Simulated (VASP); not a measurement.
Wanted: the native input for a VASP 6.6.1 run.

```yaml
Task: relaxation of cell and atoms
Functional: r2SCAN
Potentials_or_basis: VASP PAW PBE potentials, release 64 (Li_sv, Os, F)
Cutoff: 600 eV
k_mesh: 9 × 9 × 8
Occupations: gaussian, width 0.05 eV
Spin: no spin polarisation
Further_INCAR_settings: ALGO = Normal; EDIFF = 1e-06; IBRION = 2; EDIFFG = -0.01; NSW = 40; ISIF = 3
```

The structure of LiOsF lies in POSCAR:

```
LiOsF
1.0
    3.5535712300      0.0000000000      0.0000000000
   -1.7767856200      3.0774829600      0.0000000000
    0.0000000000      0.0000000000      3.5106558300
Li Os F
1 1 1
Direct
    0.0000000000      0.0000000000      0.0000000000
    0.3333333300      0.6666666700      0.5000000000
    0.6666666700      0.3333333300      0.5000000000
```

The cell was built by a generator and needn't be a form met in nature.

The input as run:

INCAR

```
PREC = Accurate
ENCUT = 600
EDIFF = 1E-6
ISMEAR = 0
SIGMA = 0.05
LREAL = False
LASPH = True
NELM = 60
ALGO = Normal
ISIF = 3
LWAVE = False
LCHARG = False
METAGGA = R2SCAN
LMIXTAU = True
IBRION = 2
NSW = 40
EDIFFG = -0.01
```

KPOINTS

```
Automatic mesh
0
Gamma
  9 9 8
```

Potentials or basis: VASP PAW PBE potentials, release 64 (Li_sv, Os, F).

Launch:

```bash
$ cat potpaw_PBE.64/Li_sv/POTCAR potpaw_PBE.64/Os/POTCAR potpaw_PBE.64/F/POTCAR > POTCAR
$ mpirun -np 1 vasp_std > vasp.out
```

It gave:

- Relaxed volume: 12.23 Å³/atom
- Relaxed cell: a = 4.194 Å, b = 4.194 Å, c = 2.409 Å, α = 90.00°, β = 90.00°, γ = 120.00°
- Space group after relaxing (to 0.05 Å): P-6m2 (No. 187)
- Energy gained by relaxing: 497.9 meV/atom
- Ionic steps: 29
- Pressure after relaxing: -0.1 GPa
- Band gap on the k mesh: none (metal or under the smearing width)

Caveat: the cutoff is under 1.25 times the usual one of these potentials, so pressure, stress and relaxed cells hold a basis-set (Pulay) error; the PAW data sets were made with another functional, which shifts forces and pressure a little.

It took 22 min on 1 thread of Intel(R) Xeon(R) 6975P-C (Granite Rapids), with other jobs on the host, peak memory 0.22 GiB.
